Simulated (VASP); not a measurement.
Method: PBEsol GGA, VASP's PBE PAW potentials (set 64) (plane waves; VASP).

VASP ran on this input.

### INCAR
```
ALGO = Normal
EDIFF = 1E-6
ENCUT = 300
GGA = PS
ISIF = 2
ISMEAR = -1
LASPH = .TRUE.
LCHARG = .FALSE.
LMAXMIX = 4
LREAL = .FALSE.
LWAVE = .FALSE.
NELM = 100
PREC = Accurate
SIGMA = 0.136
SYSTEM = Mg2Ge
```

### POSCAR
```
Mg2Ge
1
    0.0000000000     3.2024450000     3.2024450000
    3.2024450000     0.0000000000     3.2024450000
    3.2024450000     3.2024450000     0.0000000000
Mg Ge
2 1
Direct
  0.7500000000   0.7500000000   0.7500000000
  0.2500000000   0.2500000000   0.2500000000
  0.0000000000   0.0000000000   0.0000000000
```

**KPOINTS**
```
K-points
0
Gamma
6 6 6
0 0 0
```

POTCAR, in this order: Mg Ge_d (PBE.64 set). Program: vasp_std.

Output

OUTCAR:
```
 ion  position               nearest neighbor table
   1  0.750  0.750  0.750-   3 2.77   3 2.77   3 2.77   3 2.77   2 3.20   2 3.20   2 3.20   2 3.20
                             2 3.20   2 3.20
   2  0.250  0.250  0.250-   3 2.77   3 2.77   3 2.77   3 2.77   1 3.20   1 3.20   1 3.20   1 3.20
                             1 3.20   1 3.20
   3  0.000  0.000  0.000-   1 2.77   1 2.77   1 2.77   2 2.77   2 2.77   2 2.77   2 2.77   1 2.77
  LATTYP: Found a face centered cubic cell.
 ALAT       =     6.4048900000
 Subroutine PRICEL returns:
 Original cell was already a primitive cell.
 Subroutine GETGRP returns: Found 48 space group operations
The static configuration has the point symmetry O_h .
The dynamic configuration has the point symmetry O_h .
 Subroutine INISYM returns: Found 48 space group operations
 Subroutine IBZKPT returns following result:
 Found     16 irreducible k-points:

 Following reciprocal coordinates:
            Coordinates               Weight
  0.000000  0.000000  0.000000      1.000000
  0.166667  0.000000  0.000000      8.000000
  0.333333  0.000000  0.000000      8.000000
  0.500000  0.000000  0.000000      4.000000
  0.166667  0.166667  0.000000      6.000000
  0.333333  0.166667  0.000000     24.000000
  0.500000  0.166667  0.000000     24.000000
 -0.333333  0.166667  0.000000     24.000000
 -0.166667  0.166667  0.000000     12.000000
  0.333333  0.333333  0.000000      6.000000
  0.500000  0.333333  0.000000     24.000000
 -0.333333  0.333333  0.000000     12.000000
  0.500000  0.500000  0.000000      3.000000
  0.500000  0.333333  0.166667     24.000000
 -0.333333  0.333333  0.166667     24.000000
 -0.333333  0.500000  0.166667     12.000000
   k-points           NKPTS =     16   k-points in BZ     NKDIM =     16   number of bands    NBANDS=     13
   number of dos      NEDOS =    301   number of ions     NIONS =      3
   total plane-waves  NPLWV =  21952
   dimension x,y,z NGX =    28 NGY =   28 NGZ =   28
   dimension x,y,z NGXF=    56 NGYF=   56 NGZF=   56
...
```

OSZICAR:
```
       N       E                     dE             d eps       ncg     rms          rms(c)
DAV:   1     0.674946861007E+02    0.67495E+02   -0.69807E+03   426   0.166E+03
DAV:   2    -0.211718808757E+01   -0.69612E+02   -0.67922E+02   426   0.329E+02
DAV:   3    -0.957169473255E+01   -0.74545E+01   -0.73943E+01   526   0.826E+01
DAV:   4    -0.974747374141E+01   -0.17578E+00   -0.17573E+00   471   0.135E+01
DAV:   5    -0.975099942959E+01   -0.35257E-02   -0.35257E-02   509   0.196E+00    0.329E+00
DAV:   6    -0.931301337756E+01    0.43799E+00   -0.58350E-01   516   0.371E+00    0.168E+00
DAV:   7    -0.922143248065E+01    0.91581E-01   -0.28659E-01   516   0.373E+00    0.512E-01
DAV:   8    -0.921986891333E+01    0.15636E-02   -0.19006E-02   506   0.213E+00    0.109E-01
DAV:   9    -0.921954157796E+01    0.32734E-03   -0.15381E-03   491   0.682E-01    0.281E-02
DAV:  10    -0.921952777187E+01    0.13806E-04   -0.10765E-04   471   0.783E-02    0.796E-03
DAV:  11    -0.921953028893E+01   -0.25171E-05   -0.92668E-06   486   0.362E-02    0.466E-03
DAV:  12    -0.921952992185E+01    0.36707E-06   -0.32033E-06   486   0.198E-02
   1 F= -.92195299E+01 E0= -.92099035E+01  d E =-.192529E-01
```

OUTCAR:
```
------------------------ aborting loop because EDIFF is reached ----------------------------------------
  FORCE on cell =-STRESS in cart. coord.  units (eV):
  Direction    XX          YY          ZZ          XY          YZ          ZX
  --------------------------------------------------------------------------------------
  Total       -0.6723984     -0.6723984     -0.6723984     -0.0000000     -0.0000000      0.0000000
  in kB      -16.4006939    -16.4006939    -16.4006939     -0.0000000     -0.0000000      0.0000000
  external PRESSURE =     -16.4006939 kB  Pullay stress =       0.0000000 kB
  volume of cell :       65.69
      direct lattice vectors                 reciprocal lattice vectors
     0.000000000  3.202445000  3.202445000    -0.156130706  0.156130706  0.156130706
     3.202445000  0.000000000  3.202445000     0.156130706 -0.156130706  0.156130706
     3.202445000  3.202445000  0.000000000     0.156130706  0.156130706 -0.156130706
  FREE ENERGIE OF THE ION-ELECTRON SYSTEM (eV)
  ---------------------------------------------------
  free  energy   TOTEN  =        -9.2195299219 eV

  energy  without entropy=       -9.2002769884  energy(sigma->0) =       -9.20990346
```
(Selected blocks of OUTCAR.)

At this cut-off the stress carries a Pulay error, which pulls relaxed volumes low.

The structure comes from a computed database's Mg2Ge entry; how it stands against other phases isn't given here. The cell was not relaxed at this level. The run is one of a series of settings (GGA = PS against the base run), some of them coarse on purpose.
